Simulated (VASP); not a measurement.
OSZICAR of a VASP run on HfRh (space group Pm-3m):

File OSZICAR:
```
       N       E                     dE             d eps       ncg     rms          rms(c)
DAV:   1     0.146476724399E+03    0.14648E+03   -0.13448E+04  1816   0.132E+03
DAV:   2    -0.192922914794E+02   -0.16577E+03   -0.16447E+03  2232   0.383E+02
DAV:   3    -0.219209571873E+02   -0.26287E+01   -0.26118E+01  2184   0.491E+01
DAV:   4    -0.219398281899E+02   -0.18871E-01   -0.18862E-01  2224   0.434E+00
DAV:   5    -0.219400285252E+02   -0.20034E-03   -0.20033E-03  2216   0.401E-01    0.605E+01
DAV:   6    -0.212641606400E+02    0.67587E+00   -0.10794E+00  2016   0.973E+00    0.343E+01
DAV:   7    -0.212051842610E+02    0.58976E-01   -0.20605E+00  2024   0.678E+00    0.947E+00
DAV:   8    -0.210827600074E+02    0.12242E+00   -0.93700E-01  2160   0.618E+00    0.235E+00
DAV:   9    -0.210727467814E+02    0.10013E-01   -0.77121E-02  1984   0.254E+00    0.155E+00
DAV:  10    -0.210724911068E+02    0.25567E-03   -0.12741E-03  1984   0.300E-01    0.288E-01
DAV:  11    -0.210724891251E+02    0.19817E-05   -0.27358E-04  2096   0.966E-02    0.214E-01
DAV:  12    -0.210724813784E+02    0.77467E-05   -0.29389E-05  2032   0.349E-02    0.308E-02
DAV:  13    -0.210724812056E+02    0.17275E-06   -0.14346E-06  2168   0.846E-03    0.152E-02
DAV:  14    -0.210724811888E+02    0.16795E-07   -0.63123E-08  2160   0.207E-03    0.359E-03
DAV:  15    -0.210724811881E+02    0.70986E-09   -0.11822E-08  1232   0.687E-04
   1 F= -.21072481E+02 E0= -.21073205E+02  d E =-.210725E+02
```

### Question
Which electronic solver shows in the log?

### Answer
It is blocked Davidson (ALGO = Normal, or the opening steps of other solvers). The INCAR had ALGO = Normal.

### Question
Can the final energy be trusted as converged?

### Answer
The run converged. It stopped with EDIFF = 1E-8, NELM = 100, NSW = 30 and EDIFFG = -0.001 after 1 ionic step (LDA (Ceperley-Alder, Perdew-Zunger), plane waves, VASP's LDA PAW potentials (set 64)).

The structure comes from a computed database's HfRh entry (Pm-3m); how it stands against other phases isn't given here. It was relaxed first. The start is the result of an earlier pass. The electron count is odd and the run is not spin-polarised, which forces a metal.
